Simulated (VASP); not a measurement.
A (110) film of ZnS (zinc blende) is held to a substrate: both in-plane axes are strained alike, while the normal axis and the ions relax (no surfaces; a periodic cell). The unstrained cell:

```cif
data_S2Zn2
_chemical_formula_sum 'Zn2 S2'
_space_group_name_H-M_alt 'P 1'
_space_group_IT_number 1
_cell_length_a 5.29380
_cell_length_b 3.74863
_cell_length_c 3.74863
_cell_angle_alpha 90.000
_cell_angle_beta 90.000
_cell_angle_gamma 90.000
loop_
_space_group_symop_operation_xyz
  'x, y, z'
loop_
_atom_site_label
_atom_site_type_symbol
_atom_site_fract_x
_atom_site_fract_y
_atom_site_fract_z
_atom_site_occupancy
Zn1 Zn 0.00000 0.00000 0.00000 1
Zn2 Zn 0.50000 0.50000 0.50000 1
S1 S 0.25000 0.00000 0.50000 1
S2 S 0.75000 0.50000 0.00000 1
```

These are LDA (Ceperley-Alder, Perdew-Zunger), VASP's LDA PAW potentials (set 64) (plane waves; VASP 6.6.1) values and carry that method's errors. The films relaxed at 500 eV, and energies and bands are at 400 eV on a 4×6×6 Γ-centred mesh. The normal strain counts from the row without strain; gaps come from mesh and path in this cell's own zone, into which the crystal's zone is folded, and 0.00 means none. mBJ runs use the same cells.

```csv
in-plane strain (%),strain along the normal (%),E over the lowest row (meV/atom),"gap, LDA (eV)","gap, mBJ (eV)"
-3,+2.60,17.6,2.12,3.84
-2,?,?,?,?
-1,+0.84,2.1,2.16,3.91
+0,+0.00,0.0,?,?
+1,-0.73,1.6,2.03,3.80
+2,-1.40,6.7,1.90,3.68
+3,-2.07,15.4,1.76,3.55
```

Q: Complete the blanks.

A: 
- -2, strain along the normal (%): +1.69
- -2, E over the lowest row (meV/atom): 8.0
- -2, gap, LDA (eV): 2.15
- -2, gap, mBJ (eV): 3.89
- +0, gap, LDA (eV): 2.15
- +0, gap, mBJ (eV): 3.91

Runs of the series that failed, ran out of time, didn't relax or are held back are left out.

The compound is ZnS in the zinc blende structure.
